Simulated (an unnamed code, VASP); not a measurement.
# W (W(100) film of 2 layers) in two plane-wave programs, part 2 of 2

Wanted: the spread between two codes on one cell, functional and k mesh. Of the first pair: The structure shown is the start of the unnamed-code relaxation below; VASP solves that cell, so the two are compared at the walk's first step.

VASP 6.6.1 and the unnamed code.

So far. Step 3 (VASP: single point, PBE, start cell, pair 1): The run ends at a pressure of -4.31 GPa, with forces up to 3.4 eV/Å. Step 7 (VASP: single point, PBE, relaxed cell, pair 2): The run ends at a pressure of -0.51 GPa, with forces up to 0.43 eV/Å.

## Step 8: Side by side

What differs besides the data sets and the points named for the pairs above, as far as they apply: the data sets hold 28 valence electrons in the unnamed code (on its default PAW (the set named soft_2) files) and 12 in VASP. Total energies have different zeros and are not compared.

Forces (eV/Å; atoms numbered as in POSCAR):

```
atom       unnamed x, y, z          VASP x, y, z
  W1  0.000, 0.000, -0.001   0.000, 0.000, 0.434
  W2   0.000, 0.000, 0.001  0.000, 0.000, -0.434
```

The forces differ by 251 meV/Å r.m.s., where the r.m.s. force is 0.001 eV/Å in the unnamed code and 0.251 eV/Å in VASP: the atoms lie near their places of rest in the unnamed code, so a percentage would say little (all taken over all components). Where the cell holds vacuum, a pressure given here is an average over it and none of the material.

## Step 9: unnamed code: relaxation, PBE

The two programs are compared at the cell with which this relaxation starts, whose forces are those of its first step.

The structure compared here is the start of the unnamed-code relaxation; VASP solves that cell, so the two are compared at the walk's first step.

File input.yaml:

```yaml
crystal:
  lattice:
    - [3.1810473997, 0.0, 0.0]
    - [0.0, 3.1810473997, 0.0]
    - [0.0, 0.0, 26.9599998888]
  atoms:
    - { symbol: W, position: [0.0, 0.0, 0.2119423421] }
    - { symbol: W, position: [0.5, 0.5, 0.2546748705] }
  periodic: [true, true, false]
kpoints:
  mp_grid: { grid: [10, 10, 1] }
hamiltonian:
  xc: pbe
scf:
  occupations: { method: methfessel_paxton, width: 0.2 }
output:
  forces: true
  stress: true
  eigenvalues: true
  write_density: true
  write_potential: true
  elf: true
  volumetric_format: npy
relax:
  adjacent_minimum: "off"
  f_tol: 0.001
  max_steps: 60
  cell: { stress_2d_tol: 0.002 }
```

The run is started by

```bash
dft run input.yaml --threads 4 --pin off --max-ram 16384MiB --backend cpu --events-out ev --progress --plain --runs-dir out
```

Numbers of over 12 decimals in the logs are rounded to 6 here.

The program printed:

```text
[...]
Crystal: 2 atoms, lattice volume = 272.810 Å³
Basis set: ecut = 420 eV, 5379 PW (Γ), exchange–correlation on 48×48×384 points (8 copies of the dense FFT grid, shifted against one another)
Bands: 18, of which v1, the nominal top of the filled ones, is band 14 counted from 1 (13 counted from 0)
Symmetry: 16 space group operations
[...]
k-points: 21 of 100
[...]
k-point 20: bands = [... 10 lower, -5.7302, -5.7302, -4.5725, -4.5725, -2.5230, -2.5230, -0.8079, -0.8079]
--- Relaxed structure (3 steps of the walk, 2 accepted, 1 SCFs on fresh bases) ---
[...]
cell:  # Å, volume = 273.0282 Å³
    - [3.182320, 0, 0]
    - [0, 3.182320, 0]
    - [0, 0, 26.9599998888]
  atoms:
    - { symbol: W, position: [0.0, 0.0, 0.212001] }
    - { symbol: W, position: [0.5, 0.5, 0.254617] }
[key lines of the parts left out:]
SCF converged after 7 iterations
Free energy (F): -20765.400556 eV
Fermi energy:    -4.296677 eV
P = ½ c Tr σ = 0.0019 N/m
```

The job ended after 8.7 s (4 threads of Arm Neoverse V2, shared host; peak memory 0.57 GiB).

## Step 10: VASP: single point, PBE, start cell, pair 3

The same cell, functional, mesh and smearing now go to VASP, with its own data sets.

File INCAR:

```
SYSTEM = W
PREC = Accurate
ENCUT = 520
EDIFF = 1E-06
NELM = 120
ISMEAR = 1
SIGMA = 0.2
LREAL = .FALSE.
ALGO = Normal
GGA = PE
NBANDS = 12
LASPH = .TRUE.
LORBIT = 11
LWAVE = .FALSE.
LCHARG = .FALSE.
ISIF = 2
LDIPOL = .TRUE.
IDIPOL = 3
DIPOL = 0.5 0.5 0.233
LVHAR = .TRUE.
GGA_COMPAT = .FALSE.
NELMDL = -8
KPAR = 2
```

File POSCAR:

```
W
1.0
    3.1810470000      0.0000000000      0.0000000000
    0.0000000000      3.1810470000      0.0000000000
    0.0000000000      0.0000000000     26.9600000000
W
2
Direct
    0.9999999214      0.0000000786      0.2119423591
    0.4999999214      0.5000000786      0.2546748516
```

File KPOINTS:

```
Automatic mesh
0
Gamma
10 10 1
0 0 0
```

PAW data sets: W (PBE family, release 64).

The run is started by

```bash
mpirun -np 2 vasp_std
```

The program printed:

```text
[... set-up lines as in an earlier step ...]
 entering main loop
       N       E                     dE             d eps       ncg     rms          rms(c)
DAV:   1     0.637601115790E+02    0.63760E+02   -0.33176E+03   504   0.659E+02
DAV:   2    -0.137454713131E+02   -0.77506E+02   -0.69576E+02   924   0.104E+02
DAV:   3    -0.234257380375E+02   -0.96803E+01   -0.93994E+01   704   0.517E+01
DAV:   4    -0.237373394624E+02   -0.31160E+00   -0.29434E+00   700   0.102E+01
[...]
DAV:  22    -0.218495419208E+02   -0.25800E-05   -0.85954E-08   484   0.703E-04    0.243E-04
DAV:  23    -0.218495443834E+02   -0.24627E-05   -0.14611E-07   448   0.635E-04    0.140E-04
DAV:  24    -0.218495445879E+02   -0.20443E-06   -0.98969E-09   380   0.244E-04
   1 F= -.21849545E+02 E0= -.21852346E+02  d E =0.840546E-02
```

OUTCAR, selected parts (step 10):

```text
  Total       -1.0621090     -1.0621090     -0.5550502      0.0000000      0.0000000      0.0000000
  in kB       -6.2376303     -6.2376303     -3.2597385      0.0000000      0.0000000      0.0000000
  external PRESSURE =      -5.2449997 kB  Pullay stress =       0.0000000 kB

 POSITION                                       TOTAL-FORCE (eV/Angst)
 -----------------------------------------------------------------------------------
      3.18105      0.00000      5.71397        -0.000000      0.000000      0.470686
      1.59052      1.59052      6.86603         0.000000      0.000000     -0.470686
 -----------------------------------------------------------------------------------
    total drift:                                0.000007     -0.000007      0.000022

  FREE ENERGIE OF THE ION-ELECTRON SYSTEM (eV)
  ---------------------------------------------------
  free  energy   TOTEN  =       -21.8495445879 eV

  energy  without entropy=      -21.8579500499  energy(sigma->0) =      -21.85234641

[... 3 further parts left out ...]
[key lines of the parts left out:]
E-fermi :  -2.8794
```

The run ends at a pressure of -0.52 GPa, with forces up to 0.47 eV/Å.

## Step 11: Differences

What differs besides the data sets and the points named for the pairs above, as far as they apply: the data sets hold 28 valence electrons in the unnamed code (on its default PAW (the set named soft_2) files) and 12 in VASP. Total energies have different zeros and are not compared.

Forces (eV/Å; atoms numbered as in POSCAR):

```
atom       unnamed x, y, z          VASP x, y, z
  W1   0.000, 0.000, 0.040   0.000, 0.000, 0.471
  W2  0.000, 0.000, -0.040  0.000, 0.000, -0.471
```

The forces differ by 249 meV/Å r.m.s., where the r.m.s. force is 0.023 eV/Å in the unnamed code and 0.272 eV/Å in VASP: the atoms lie near their places of rest in the unnamed code, so a percentage would say little (all taken over all components). Where the cell holds vacuum, a pressure given here is an average over it and none of the material.

## Step 12: Summary of results

| Quantity | Value |
| --- | --- |
| r.m.s. force difference (single point, PBE, start cell, pair 1) | 7.9 % of the r.m.s. force |
| r.m.s. force difference (single point, PBE, relaxed cell, pair 2) | 100 % of the r.m.s. force |
| r.m.s. force difference (single point, PBE, start cell, pair 3) | 92 % of the r.m.s. force |

The r.m.s. force difference is 100 % of the r.m.s. force (single point, PBE, relaxed cell, pair 2), beyond the 3 % picked in this series as the mark of a large difference. The data sets hold unlike numbers of valence electrons (28 in the unnamed code and 12 in VASP), so part of the differences may come from the potentials. Single point, PBE, start cell, pair 1, VASP with the data sets W_sv and a cutoff of 400 eV: r.m.s. force difference goes from 154 to 6.3 meV/Å. What causes the difference of the single point, PBE, relaxed cell, pair 2 pair stays open here. What causes the difference of the single point, PBE, start cell, pair 3 pair stays open here. 3 further pairs of this series are not shown here. Such differences can come from data sets, numerical settings and the points named under the comparisons, not from the functional's error against experiment.

[Lines on the potential files, build, host, timing and source positions are cut from VASP's logs without a mark.]

[Logs are printed without paths, hosts, clocks, repeated set-up lines and the standing remarks that a program may print on its own settings, such as how far it seeks lower states.]

[Hosts, paths, dates, database ids (printed as entryN), source tags and the programs' standing remarks are cut or masked in the printed files.]

[VASP runs that did not converge can be left out without a line of their own.]
